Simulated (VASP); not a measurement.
Wanted: the native input for a VASP 6.6.1 run.

```
Task                   : single point
Functional             : vdW-DF2
Potentials or basis    : VASP PAW PBE potentials, release 64 (Cu, C)
Cutoff                 : 520 eV
k mesh                 : 12 × 12 × 1
Occupations            : fermi-dirac, width 0.05 eV
Spin                   : no spin polarisation
Further INCAR settings : ALGO = Normal; EDIFF = 1e-06
```

The structure of Cu5C2 lies in POSCAR:

```
Cu5C2
1.0
    2.5560000000      0.0000000000      0.0000000000
   -1.2780000000      2.2135609321      0.0000000000
    0.0000000000      0.0000000000     24.2480000000
Cu C
5 2
Direct
    0.0000000000      0.0000000000      0.2680633454
    0.3333333333      0.6666666667      0.3541322996
    0.6666666667      0.3333333333      0.4402012537
    0.0000000000      0.0000000000      0.5262702079
    0.3333333333      0.6666666667      0.6123391620
    0.3333333333      0.6666666667      0.7319366546
    0.6666666667      0.3333333333      0.7319366546
```

The cell was built by a generator and needn't be a form met in nature.

These files were run (other wordings do the same):

INCAR

```
SYSTEM = Cu5C2
  PREC = Accurate
  ENCUT = 520
  EDIFF = 1E-6
  ISMEAR = -1
  SIGMA = 0.05
  LREAL = .FALSE.
  LASPH = .TRUE.
  NELM = 60
  ALGO = Normal
  ISIF = 2
  LWAVE = .FALSE.
  LCHARG = .FALSE.
  GGA = ML
  LUSE_VDW = .TRUE.
  AGGAC = 0.0
  ZAB_VDW = -1.8867
```

KPOINTS

```
Automatic mesh
0
G
  12 12 1
  0 0 0
```

Potentials or basis: VASP PAW PBE potentials, release 64 (Cu, C).

Command:

```sh
$ cat potpaw_PBE.64/Cu/POTCAR potpaw_PBE.64/C/POTCAR > POTCAR
$ mpirun -np 1 vasp_std > vasp.out
```

Results of the run:

```json
{
  "Largest force": "0.481 eV/Å",
  "Band gap on the k mesh": "none (metal or under the smearing width)"
}
```

Caveat: the PAW data sets were made with another functional, which shifts forces and pressure a little.

Run time: 4.4 min on 1 thread of Intel(R) Xeon(R) 6975P-C (Granite Rapids) (shared host), peak memory 0.66 GiB.
